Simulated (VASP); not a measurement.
Computed with LDA (Ceperley-Alder, Perdew-Zunger), VASP's LDA PAW potentials (set 64) (plane waves; VASP).

A VASP calculation is set up with these files.

### POSCAR
```
HgBr2
1.0
  2.0834480905  -3.3796075919   0.0000000000
  2.0834480905   3.3796075919   0.0000000000
  0.0000000000   0.0000000000  12.2125896586
Hg Br
2 4
Direct
  0.6381588072   0.3618411928   0.8325290505
  0.3618411928   0.6381588072   0.3325290505
  0.6599021084   0.3400978916   0.4638818296
  0.3400978916   0.6599021084   0.9638818296
  0.9422890507   0.0577109493   0.7035891198
  0.0577109493   0.9422890507   0.2035891198
```

**INCAR**
```
SYSTEM = HgBr2
PREC = Accurate
ENCUT = 400
EDIFF = 1E-6
NELM = 100
ALGO = Normal
LREAL = .FALSE.
LASPH = .TRUE.
ISMEAR = 0
SIGMA = 0.05
LMAXMIX = 6
LWAVE = .FALSE.
LCHARG = .FALSE.
IBRION = 2
ISIF = 3
NSW = 60
EDIFFG = -0.02
```

KPOINTS:
```
Automatic
0
Gamma
 6 6 2
```

POTCAR, in this order: Hg Br (LDA.64 set). Program: vasp_std.

**Question.** What does the run give for the energy per atom (σ→0), volume per atom?

**Answer.** 
```yaml
energy per atom (σ→0): -2.161 eV/atom
volume_per_atom: 28.18 Å³/atom
```

File OSZICAR:
```
...
       N       E                     dE             d eps       ncg     rms          rms(c)
DAV:   1    -0.129655990969E+02   -0.62444E-03   -0.80399E-01  1612   0.442E+00    0.286E-01
DAV:   2    -0.129654807728E+02    0.11832E-03   -0.71010E-03  1794   0.501E-01    0.121E-01
DAV:   3    -0.129652429189E+02    0.23785E-03   -0.22868E-04  1843   0.925E-02    0.731E-02
DAV:   4    -0.129651444014E+02    0.98518E-04   -0.15509E-04  1738   0.757E-02    0.193E-02
DAV:   5    -0.129651436693E+02    0.73216E-06   -0.20215E-05  1829   0.281E-02    0.115E-02
DAV:   6    -0.129651436164E+02    0.52892E-07   -0.40595E-07   960   0.364E-03
  27 F= -.12965144E+02 E0= -.12965144E+02  d E =-.448644E-03
```

The compound is HgBr2 in the sg36 structure. This run relaxes it. Symmetry was kept, so distortions that lower it aren't found. The start is the result of an earlier pass.
